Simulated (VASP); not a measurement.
# C₂H₂S: screened Coulomb integrals of an active space by constrained RPA: how much room the molecule needs

C₂H₂S, molecule in box, 5 atoms in the cell. PBE, constrained RPA for the effective Coulomb interaction; PAW potentials C_GW, S_GW, H_GW (PBE set).

| Room added around the molecule (Å) | Empty bands asked for | Screened Coulomb integral, mean over all pairs of target states (eV) | Bare Coulomb integral, mean over all pairs (eV) | Screened exchange between different states, mean (eV) | Bare exchange between different states, mean (eV) | Time (s) |
|---|---|---|---|---|---|---|
| 5 | 93 | 5.49 | 7.23 | 0.09 | 0.12 | 11 |
| 7 | 205 | ? | ? | ? | ? | 28 |
| 9 | 382 | 6.55 | 7.79 | 0.13 | 0.16 | 92 |
| 11 | 639 | 6.61 | 7.80 | 0.13 | 0.17 | 332 |

What would be expected in the open row?

Answer: Screened Coulomb integral, mean over all pairs of target states (eV): 6.29, Bare Coulomb integral, mean over all pairs (eV): 7.61, Screened exchange between different states, mean (eV): 0.12, Bare exchange between different states, mean (eV): 0.15.

## Input of the first row

INCAR.step1:
```
ENCUT = 420
PREC = Accurate
ISMEAR = -1
SIGMA = 0.02
LASPH = True
EDIFF = 1E-7
GGA = PE
ALGO = Normal
NELM = 150
LWAVE = True
LCHARG = False
```

INCAR.step2, as INCAR.step1 but for:
```
- NELM = 150
+ NELM = 40
+ NELMIN = 12
+ NBANDS = 101
+ LOPTICS = True
```

INCAR.step3:
```
ENCUT = 420
PREC = Accurate
ISMEAR = -1
SIGMA = 0.02
LASPH = True
GGA = PE
ALGO = CRPA
NBANDS = 104
ENCUTGW = 80
PRECFOCK = Fast
LOCALIZED_BASIS = BLOCH
LWAVE = False
LCHARG = False
NCRPA_BANDS = 8 9
NTARGET_STATES = 8 9
```

KPOINTS:
```
k-points
0
Gamma
  1 1 1
```

POSCAR:
```
H2C2S
1.0
    9.0800000000      0.0000000000      0.0000000000
    0.0000000000      6.5600000000      0.0000000000
    0.0000000000      0.0000000000      5.2100000000
C S H
2 1 2
Direct
    0.3920319300      0.3952972500      0.5049328200
    0.5239152000      0.4133308000      0.5095777400
    0.7087389700      0.4173094500      0.5205758200
    0.2752918500      0.3813643300      0.5003838800
    0.7247081500      0.6186356700      0.4794241800
```

Commands (each step's output is kept before the next begins):
```
cat potpaw_PBE.64/C_GW/POTCAR potpaw_PBE.64/S_GW/POTCAR potpaw_PBE.64/H_GW/POTCAR > POTCAR
cp INCAR.step1 INCAR
mpirun -np 8 vasp_std > vasp.out
cp INCAR.step2 INCAR
mpirun -np 8 vasp_std > vasp.out
cp INCAR.step3 INCAR
mpirun -np 8 vasp_std > vasp.out
```

VASP 6.6.1 took 11 s on 8 cores (Intel Xeon Platinum 8488C (Sapphire Rapids)), a shared host.
